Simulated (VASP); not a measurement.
Input:

```
CELL_PARAMETERS angstrom
      0.00000     3.36179     3.36179
      3.36179     0.00000     3.36179
      3.36179     3.36179     0.00000
ATOMIC_POSITIONS crystal
  Sr 0.00000 0.00000 0.00000
  Te 0.50000 0.50000 0.50000
```

Computed with PBE GGA, VASP's PBE PAW potentials (set 64) (plane waves; VASP). Numerical set-up: 480 eV cut-off, 6×6×6 Γ-centred mesh, Gaussian smearing of 0.050 eV, potentials Sr_sv Te.

Unless said otherwise, spin-orbit coupling is left out, though it shifts the bands of the heavy elements here.

Each row applies one change to this cell, which was relaxed at other settings and keeps the small stress of the first row; at a fixed cut-off the stress holds a Pulay part, so it need not integrate to ΔE exactly. Stress is in GPa, positive when the cell is compressed; gaps are those on the k-mesh, and 0.00 means metallic.

```json
[
 {"change": "none", "ΔE (meV/atom)": "0.0", "σxx": "0.01", "σyy": "0.01", "σzz": "0.01", "largest shear component, with its sign (GPa)": "0.00", "largest force (eV/Å)": "0.000", "gap (eV)": "1.77"},
 {"change": "atom 2 (Te) moved by -0.200 Å along z", "ΔE (meV/atom)": "(withheld)", "σxx": "(withheld)", "σyy": "(withheld)", "σzz": "(withheld)", "largest shear component, with its sign (GPa)": "(withheld)", "largest force (eV/Å)": "(withheld)", "gap (eV)": "(withheld)"},
 {"change": "shear strain γ_xy = +0.5 %", "ΔE (meV/atom)": "0.0", "σxx": "0.01", "σyy": "0.01", "σzz": "0.01", "largest shear component, with its sign (GPa)": "-0.07", "largest force (eV/Å)": "0.000", "gap (eV)": "1.75"},
 {"change": "shear strain γ_xz = -0.5 %", "ΔE (meV/atom)": "0.0", "σxx": "0.01", "σyy": "0.01", "σzz": "0.01", "largest shear component, with its sign (GPa)": "0.07", "largest force (eV/Å)": "0.000", "gap (eV)": "1.75"},
 {"change": "shear strain γ_xz = -3.0 %", "ΔE (meV/atom)": "1.6", "σxx": "0.02", "σyy": "0.00", "σzz": "0.02", "largest shear component, with its sign (GPa)": "0.44", "largest force (eV/Å)": "0.000", "gap (eV)": "1.69"},
 {"change": "atom 1 (Sr) moved by 0.075 Å along z", "ΔE (meV/atom)": "3.3", "σxx": "0.00", "σyy": "0.00", "σzz": "0.20", "largest shear component, with its sign (GPa)": "0.00", "largest force (eV/Å)": "0.178", "gap (eV)": "1.77"},
 {"change": "uniaxial strain of -1.5 % along x", "ΔE (meV/atom)": "(withheld)", "σxx": "(withheld)", "σyy": "(withheld)", "σzz": "(withheld)", "largest shear component, with its sign (GPa)": "(withheld)", "largest force (eV/Å)": "(withheld)", "gap (eV)": "(withheld)"},
 {"change": "shear strain γ_xy = -2.0 %", "ΔE (meV/atom)": "0.7", "σxx": "0.01", "σyy": "0.01", "σzz": "0.01", "largest shear component, with its sign (GPa)": "0.30", "largest force (eV/Å)": "0.000", "gap (eV)": "1.72"}
]
```

Question: Some entries are withheld; supply them.

Answer: 
- uniaxial strain of -1.5 % along x, ΔE (meV/atom): 2.2
- uniaxial strain of -1.5 % along x, σxx: 1.25
- uniaxial strain of -1.5 % along x, σyy: 0.18
- uniaxial strain of -1.5 % along x, σzz: 0.18
- uniaxial strain of -1.5 % along x, largest shear component, with its sign (GPa): 0.00
- uniaxial strain of -1.5 % along x, largest force (eV/Å): 0.000
- uniaxial strain of -1.5 % along x, gap (eV): 1.71
- atom 2 (Te) moved by -0.200 Å along z, ΔE (meV/atom): 24.7
- atom 2 (Te) moved by -0.200 Å along z, σxx: -0.09
- atom 2 (Te) moved by -0.200 Å along z, σyy: -0.09
- atom 2 (Te) moved by -0.200 Å along z, σzz: 1.39
- atom 2 (Te) moved by -0.200 Å along z, largest shear component, with its sign (GPa): 0.00
- atom 2 (Te) moved by -0.200 Å along z, largest force (eV/Å): 0.522
- atom 2 (Te) moved by -0.200 Å along z, gap (eV): 1.82

Failed runs are left out, and for metals the shear rows, which the mesh's noise covers.

The compound is SrTe in the rock salt structure.
